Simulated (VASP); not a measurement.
Method: vdW-DF2, VASP's PBE PAW potentials (set 64) (plane waves; VASP).

VASP ran on this input.

### INCAR
```
EDIFF  =  1E-7   ! SCF stop (eV)
PREC  =  Accurate
AGGAC  =  0.0
ICHARG  =  11
LUSE_VDW  =  .TRUE.
SYSTEM  =  Ag2O
ISMEAR  =  0   ! Gaussian
ALGO  =  Normal   ! blocked Davidson
ENCUT  =  520   ! plane-wave cut-off (eV)
NELM  =  100
LASPH  =  .TRUE.
LORBIT  =  11
GGA  =  ML
ZAB_VDW  =  -1.8867
SIGMA  =  0.05
LREAL  =  .FALSE.   ! projection in real space or not
LCHARG  =  .FALSE.
LWAVE  =  .FALSE.
LMAXMIX  =  4   ! l cut-off of mixed one-centre charges
```

### POSCAR
```
Ag2O
1.0
  4.9416854393   0.0000000000   0.0000000000
  0.0000000000   4.9416854393   0.0000000000
  0.0000000000   0.0000000000   4.9416854393
Ag O
4 2
Cart
  3.7062640795   1.2354213598   3.7062640795
  1.2354213598   3.7062640795   3.7062640795
  3.7062640795   3.7062640795   1.2354213598
  1.2354213598   1.2354213598   1.2354213598
  0.0000000000   4.9416854393   0.0000000000
  2.4708427196   2.4708427196   2.4708427196
```

KPOINTS:
```
k-points along high-symmetry lines
15
Line-mode
Reciprocal
  0.000000   0.000000   0.000000 ! GAMMA
  0.000000   0.500000   0.000000 ! X

  0.000000   0.500000   0.000000 ! X
  0.500000   0.500000   0.000000 ! M

  0.500000   0.500000   0.000000 ! M
  0.000000   0.000000   0.000000 ! GAMMA

  0.000000   0.000000   0.000000 ! GAMMA
  0.500000   0.500000   0.500000 ! R

  0.500000   0.500000   0.500000 ! R
  0.000000   0.500000   0.000000 ! X

  0.500000   0.500000   0.500000 ! R
  0.500000   0.500000   0.000000 ! M
```

POTCAR, in this order: Ag O (PBE.64 set). Program: vasp_std. Read from the step before: CHGCAR.

The resulting files:

OSZICAR:
```
       N       E                     dE             d eps       ncg     rms          rms(c)
DAV:   1     0.374968505825E+03    0.37497E+03   -0.28722E+04  5940   0.161E+03
DAV:   2     0.139928010002E+02   -0.36098E+03   -0.35051E+03  6616   0.346E+02
DAV:   3    -0.511854649364E+01   -0.19111E+02   -0.18737E+02  7057   0.738E+01
DAV:   4    -0.541931097499E+01   -0.30076E+00   -0.30021E+00  6439   0.101E+01
DAV:   5    -0.542321849154E+01   -0.39075E-02   -0.39056E-02  6910   0.110E+00
DAV:   6    -0.542331612047E+01   -0.97629E-04   -0.97614E-04  6812   0.164E-01
DAV:   7    -0.542331914072E+01   -0.30202E-05   -0.30200E-05  7048   0.269E-02
DAV:   8    -0.542331925813E+01   -0.11741E-06   -0.11713E-06  6330   0.499E-03
DAV:   9    -0.542331926254E+01   -0.44129E-08   -0.49051E-08  4581   0.101E-03
   1 F= -.54233193E+01 E0= -.54202028E+01  d E =-.623296E-02
```

**OUTCAR**
```
 val. band max:        2.9138096707   @ k =   0.0000   0.0357   0.0000

 cond. band min:       2.9308443116   @ k =   0.0357   0.0357   0.0000



 k-point     1 :       0.0000    0.0000    0.0000
  band No.  band energies     occupation
      1     -14.6533      2.00000
      2     -14.2063      2.00000
      3      -2.5835      2.00000
      4      -2.5835      2.00000
      5      -2.5835      2.00000
      6      -0.8291      2.00000
      7      -0.6271      2.00000
      8      -0.6271      2.00000
      9      -0.4619      2.00000
     10      -0.4619      2.00000
     11      -0.4619      2.00000
     12       0.1808      2.00000
     13       0.1808      2.00000
     14       0.1808      2.00000
     15       0.2103      2.00000
     16       0.2103      2.00000
     17       0.3530      2.00000
     18       0.3530      2.00000
     19       0.3530      2.00000
     20       0.4992      2.00000
     21       0.4992      2.00000
     22       0.4992      2.00000
     23       0.6094      2.00000
     24       0.6094      2.00000
     25       0.6094      2.00000
     26       2.8967      1.65424
     27       2.9072      1.48159
     28       2.9072      1.48159
     29       2.9072      1.48158
     30       5.5497      0.00000
     31       5.5497      0.00000
     32       9.4982      0.00000
     33       9.4982      0.00000

 k-point     2 :       0.0000    0.0357    0.0000
  band No.  band energies     occupation
      1     -14.6519      2.00000
      2     -14.2078      2.00000
      3      -2.5798      2.00000
      4      -2.5798      2.00000
      5      -2.5786      2.00000
      6      -0.8239      2.00000
      7      -0.6303      2.00000
      8      -0.6245      2.00000
      9      -0.4703      2.00000
     10      -0.4703      2.00000
     11      -0.4606      2.00000
     12       0.1317      2.00000
     13       0.1412      2.00000
     14       0.1412      2.00000
     15       0.2112      2.00000
     16       0.2503      2.00000
...
```

The density is held fixed in this step, so its total energy and stress have no physical meaning.

The compound is Ag2O in the cuprite structure. It was relaxed first, which changed the volume by +14 %.
